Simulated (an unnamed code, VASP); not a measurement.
# Cross-check of CsIn between VASP and the unnamed code, part 2 of 2

Aim: how closely do two programs agree when they are given the same cell, functional and k mesh? The cell is generated by rule, not measured, and may not be a known phase. The two relaxations start from unlike cells of this crystal (the structure described is the unnamed code's start), so only their ends are compared.

VASP 6.6.1 and the unnamed code.

So far: The structure; the unnamed code: relaxation of cell and atoms, PBEsol.

## Step 3: VASP: relaxation of cell and atoms, PBEsol

Level of this step: PBEsol; plane waves and PAW (Cs_sv, In_d); invented cell (VASP).

Its own start cell and the same functional, mesh and smearing now go to VASP, with its own data sets.

Lines of VASP's logs that name or quote its potential files are left out.

Contents of INCAR:

```
SYSTEM = CsIn
PREC = Accurate
ENCUT = 500
EDIFF = 1E-07
NELM = 120
ISMEAR = 1
SIGMA = 0.15
LREAL = .FALSE.
ALGO = Normal
GGA = PS
NBANDS = 28
LORBIT = 11
LWAVE = .FALSE.
LCHARG = .FALSE.
ISIF = 3
IBRION = 2
NSW = 80
EDIFFG = -0.005
LASPH = .TRUE.
GGA_COMPAT = .FALSE.
NELMIN = 4
KPAR = 2
```

Contents of POSCAR:

```
CsIn
1.0
    0.0000000000     -4.6028587221     -4.6028587221
    0.0000000000      3.0138266992     -3.0138266992
    5.7627596414      0.0000000000      0.0000000000
Cs In
2 2
Direct
    0.3292660260      0.5000000000      0.5000000000
    0.1707339740      0.0000000000      0.0000000000
    0.7033472396      0.5000000000      0.0000000000
    0.7966527604      0.0000000000      0.5000000000
```

Contents of KPOINTS:

```
Automatic mesh
0
Gamma
8 8 6
0 0 0
```

PAW data sets: Cs_sv and In_d (PBE family, release 64).

Run with:

```bash
> mpirun -np 2 vasp_std
```

Numbers of over 12 decimals in the logs are rounded to 6 here.

What it wrote:

```text
[banner, memory and clock lines left out]
running    2 mpi-ranks, on    1 nodes
 distrk:  each k-point on    1 cores,    2 groups
 distr:  one band on    1 cores,    1 groups

 POSCAR found type information on POSCAR CsIn
 POSCAR found :  2 types and       4 ions
|                                                                             |
|               ----> ADVICE to this user running VASP <----                  |
|                                                                             |
|     You enforced a specific xc type in the INCAR file but a different       |
|     [... a line on the potential file left out ...]
|     I HOPE YOU KNOW WHAT YOU ARE DOING!                                     |
|                                                                             |

 LDA part: xc-table for (Slater+PW92), standard interpolation
 POSCAR, INCAR and KPOINTS ok, starting setup
 FFT: planning ... GRIDC
 FFT: planning ... GRID_SOFT
 FFT: planning ... GRID
 WAVECAR not read
 entering main loop
       N       E                     dE             d eps       ncg     rms          rms(c)
DAV:   1     0.405654259764E+03    0.40565E+03   -0.19054E+04  5600   0.156E+03
DAV:   2     0.468129876791E+02   -0.35884E+03   -0.34840E+03  5828   0.381E+02
DAV:   3    -0.502682963216E+01   -0.51840E+02   -0.51171E+02  7332   0.152E+02
DAV:   4    -0.728434826108E+01   -0.22575E+01   -0.22481E+01  6536   0.332E+01
DAV:   5    -0.736948203234E+01   -0.85134E-01   -0.85059E-01  7136   0.650E+00    0.237E+00
DAV:   6    -0.719639616662E+01    0.17309E+00   -0.27188E-01  6792   0.385E+00    0.104E+00
DAV:   7    -0.714913068988E+01    0.47265E-01   -0.21827E-01  6824   0.289E+00    0.507E-01
DAV:   8    -0.715035845212E+01   -0.12278E-02   -0.17195E-02  6360   0.879E-01    0.147E-01
DAV:   9    -0.714996020695E+01    0.39825E-03   -0.28018E-03  7140   0.405E-01    0.560E-02
DAV:  10    -0.714997676049E+01   -0.16554E-04   -0.22533E-04  8580   0.942E-02    0.334E-02
DAV:  11    -0.714997897895E+01   -0.22185E-05   -0.38913E-05  7188   0.377E-02    0.103E-02
DAV:  12    -0.714997842592E+01    0.55303E-06   -0.65002E-06  6852   0.199E-02    0.349E-03
DAV:  13    -0.714997823583E+01    0.19009E-06   -0.76627E-07  6592   0.489E-03    0.108E-03
DAV:  14    -0.714997815713E+01    0.78700E-07   -0.76539E-08  3672   0.190E-03
   1 F= -.71499782E+01 E0= -.71503090E+01  d E =-.714998E+01
 curvature:   0.00 expect dE= 0.000E+00 dE for cont linesearch  0.000E+00
 trial: gam= 0.00000 g(F)=  0.924E-06 g(S)=  0.272E-04 ort = 0.000E+00 (trialstep = 0.100E+01)
 search vector abs. value=  0.281E-04
 bond charge predicted
       N       E                     dE             d eps       ncg     rms          rms(c)
DAV:   1    -0.715010836560E+01   -0.13013E-03   -0.45366E-03  6060   0.502E-01    0.542E-02
DAV:   2    -0.715003431635E+01    0.74049E-04   -0.19260E-04  6640   0.161E-01    0.297E-02
DAV:   3    -0.715000372678E+01    0.30590E-04   -0.76140E-05  7916   0.921E-02    0.748E-03
DAV:   4    -0.715000427713E+01   -0.55035E-06   -0.94348E-06  6512   0.281E-02    0.435E-03
DAV:   5    -0.715000454460E+01   -0.26747E-06   -0.62248E-07  7208   0.745E-03    0.204E-03
DAV:   6    -0.715000457261E+01   -0.28009E-07   -0.11717E-07  3636   0.300E-03
   2 F= -.71500046E+01 E0= -.71503300E+01  d E =-.264155E-04
 ZBRENT: can't locate minimum, use default step
 trial-energy change:   -0.000026  1 .order   -0.000026   -0.000028   -0.000024
 step:   4.0000(harm=  6.3878)  dis= 0.00032  next Energy=    -7.150068 (dE=-0.897E-04)
 bond charge predicted
       N       E                     dE             d eps       ncg     rms          rms(c)
DAV:   1    -0.715099028140E+01   -0.98574E-03   -0.40820E-02  5964   0.150E+00    0.163E-01
DAV:   2    -0.715033053591E+01    0.65975E-03   -0.17343E-03  6608   0.480E-01    0.891E-02
DAV:   3    -0.715005461069E+01    0.27593E-03   -0.67772E-04  7972   0.278E-01    0.225E-02
DAV:   4    -0.715005464758E+01   -0.36892E-07   -0.83702E-05  6528   0.825E-02    0.131E-02
DAV:   5    -0.715005461115E+01    0.36432E-07   -0.62806E-06  8704   0.231E-02    0.661E-03
DAV:   6    -0.715005465829E+01   -0.47142E-07   -0.89500E-07  6700   0.764E-03
   3 F= -.71500547E+01 E0= -.71503638E+01  d E =-.765012E-04
 curvature:  -2.57 expect dE=-0.956E-05 dE for cont linesearch -0.587E-05
 trial: gam=-0.15264 g(F)=  0.262E-06 g(S)=  0.346E-05 ort = 0.801E-05 (trialstep = 0.160E+01)
 search vector abs. value=  0.193E-05
 reached required accuracy - stopping structural energy minimisation
```

Parts of OUTCAR (step 3):

```text
ion  position               nearest neighbor table
   1  0.329  0.500  0.500-
   2  0.171  0.000  0.000-
   3  0.703  0.500  0.000-   4 3.63   4 3.63   4 3.63   4 3.63
   4  0.797  0.000  0.500-   3 3.63   3 3.63   3 3.63   3 3.63

  LATTYP: Found a simple orthorhombic cell.
 ALAT       =     4.2621945927
 B/A-ratio  =     1.3520639464
 C/A-ratio  =     1.5272473110

 Subroutine GETGRP returns: Found  8 space group operations
 (whereof  4 operations were pure point group operations)

The static configuration has the point symmetry C_2v.
 The point group associated with its full space group is D_2h.

 Found    100 irreducible k-points:

   k-points           NKPTS =    100   k-points in BZ     NKDIM =    100   number of bands    NBANDS=     28

   dimension x,y,z NGX =    48 NGY =   32 NGZ =   42
   dimension x,y,z NGXF=    96 NGYF=   64 NGZF=   84

   ENCUT  =  500.0 eV  36.75 Ry    6.06 a.u.  11.87  7.77 10.51*2*pi/ulx,y,z

   NELECT =      44.0000    total number of electrons

 k-points in reciprocal lattice and weights: Automatic mesh
   0.00000000  0.00000000  0.00000000       0.003
   0.12500000  0.00000000  0.00000000       0.005
   0.25000000  0.00000000  0.00000000       0.005
   0.37500000  0.00000000  0.00000000       0.005
   0.50000000  0.00000000  0.00000000       0.003
   0.00000000  0.12500000  0.00000000       0.005
   0.12500000  0.12500000  0.00000000       0.010
   0.25000000  0.12500000  0.00000000       0.010
   0.37500000  0.12500000  0.00000000       0.010
[...]
0.37500000  0.50000000  0.50000000       0.005
   0.50000000  0.50000000  0.50000000       0.003

 average (electrostatic) potential at core
       1 -48.6581       2 -48.6581       3 -97.0896       4 -97.0896

 E-fermi :   3.8461

 k-point     1 :       0.0000    0.0000    0.0000
  band No.  band energies     occupation
    ...
     17      -5.4518      2.00000
     18      -5.3078      2.00000
     19      -2.4922      2.00000
     20       0.5987      2.00000
     21       3.0299      2.00000
     22       4.0747     -0.05313
     23       4.4303     -0.00000
     24       4.7142     -0.00000
     25       5.8232     -0.00000
     26       5.8442     -0.00000
    ...

 k-point     2 :       0.1250    0.0000    0.0000
  band No.  band energies     occupation
    ...
     18      -5.3105      2.00000
     19      -2.4111      2.00000
     20       0.6308      2.00000
     21       2.9622      2.00000
     22       3.5868      2.03463
     23       4.4190     -0.00000
     24       4.8730     -0.00000
     25       5.7839     -0.00000
     26       5.9905     -0.00000
     27       6.0230     -0.00000
    ...

 k-point     3 :       0.2500    0.0000    0.0000
  band No.  band energies     occupation
    ...
     18      -5.3170      2.00000
     19      -2.2021      2.00000
     20       0.7013      2.00000
     21       2.8194      2.00000
     22       3.0056      2.00000
     23       3.9181      0.28214
     24       5.3417     -0.00000
     25       5.5584     -0.00000
     26       6.1637     -0.00000
     27       6.5557     -0.00000
    ...

  Total       -0.0014082     -0.0023119     -0.0023119      0.0000000      0.0117164      0.0000000
  in kB       -0.0141283     -0.0231948     -0.0231948      0.0000000      0.1175502      0.0000000
  external PRESSURE =      -0.0201727 kB  Pullay stress =       0.0000000 kB

  energy-cutoff  :      500.00
  volume of cell :      159.69
      direct lattice vectors                 reciprocal lattice vectors
     0.000000000 -4.609199632 -4.609199632     0.000000000 -0.108478703 -0.108478703
     0.000000000  3.010038711 -3.010038711     0.000000000  0.166110821 -0.166110821
     5.755110667 -0.000000000  0.000000000     0.173758605  0.000000000  0.000000000

 POSITION                                       TOTAL-FORCE (eV/Angst)
 -----------------------------------------------------------------------------------
      2.87756     -0.01236     -3.02240         0.000000     -0.001026     -0.001026
      0.00000     -0.78722     -0.78722         0.000000      0.001026      0.001026
      0.00000     -1.73653     -4.74657         0.000000      0.000554      0.000554
      2.87756     -3.67225     -3.67225         0.000000     -0.000554     -0.000554
 -----------------------------------------------------------------------------------
    total drift:                                0.000000     -0.000000     -0.000000

  FREE ENERGIE OF THE ION-ELECTRON SYSTEM (eV)
  ---------------------------------------------------
  free  energy   TOTEN  =        -7.1500546583 eV

  energy  without entropy=       -7.1509819639  energy(sigma->0) =       -7.15036376

 reached required accuracy - stopping structural energy minimisation

 total charge
# of ion       s       p       d       tot
------------------------------------------
    1        1.860   4.631   0.091   6.582
    2        1.860   4.631   0.091   6.582
    3        1.015   0.448   9.824  11.288
    4        1.015   0.448   9.824  11.288
--------------------------------------------------
tot          5.750  10.157  19.831  35.739

[... 3 further parts left out ...]
```

CONTCAR:

```
CsIn
   1.00000000000000
     0.0000000000000000   -4.6091996324921043   -4.6091996324921043
     0.0000000000000000    3.0100387105224402   -3.0100387105224402
     5.7551106669924987   -0.0000000000000000    0.0000000000000000
  Cs              In
     2     2
Direct
     0.3292066237744943    0.5000000000000000    0.5000000000000000
     0.1707933762255057    0.0000000000000000    0.0000000000000000
     0.7032773477789614    0.5000000000000000    0.0000000000000000
     0.7967226522210386    0.0000000000000000    0.5000000000000000
```

## Step 4: Comparison

Known differences besides the potentials themselves: the cutoff is 420 eV in the unnamed code and 500 eV in VASP; the unnamed code makes its cores anew for this functional, VASP keeps those of its PBE data sets; the unnamed code adds a Pulay correction to the stress that steers its cell, VASP none. Total energies have different zeros and are not compared.

Both answers:

```
                                         quantity  unnamed   VASP  difference
                                      volume (Å³)  169.56  159.69     +6.18 %
edge a after relaxation, in the typed setting (Å)   5.272   6.518    -19.12 %
edge b after relaxation, in the typed setting (Å)   5.662   4.257    +33.00 %
edge c after relaxation, in the typed setting (Å)   5.680   5.755     -1.30 %
```

Found at a tolerance of 0.01 Å, the end structures differ in symmetry: Cmmm in the unnamed code, Pmmn in VASP.

## Step 5: What came out

| Quantity | Value |
| --- | --- |
| difference in edge b after relaxation, in the typed setting (relaxation of cell and atoms, PBEsol) | 33 % |

The difference in edge b after relaxation, in the typed setting is 33 % (relaxation of cell and atoms, PBEsol), beyond the 1.2 % picked in this series as the mark of a large difference, as far as the stopping tolerances let one tell. The two walks of the relaxation of cell and atoms, PBEsol pair probably ended in different structures or states, so their differences don't measure the programs' agreement. What causes the difference of the relaxation of cell and atoms, PBEsol pair stays open here. How closely two codes agree says nothing of how well the functional describes the real material.

[Lines on the potential files, build, host, timing and source positions are cut from VASP's logs without a mark.]

[Logs are printed without paths, hosts, clocks, repeated set-up lines and the standing remarks that a program may print on its own settings, such as how far it seeks lower states.]

[Hosts, paths, dates, database ids (printed as entryN), source tags and the programs' standing remarks are cut or masked in the printed files.]

[VASP runs that did not converge can be left out without a line of their own.]
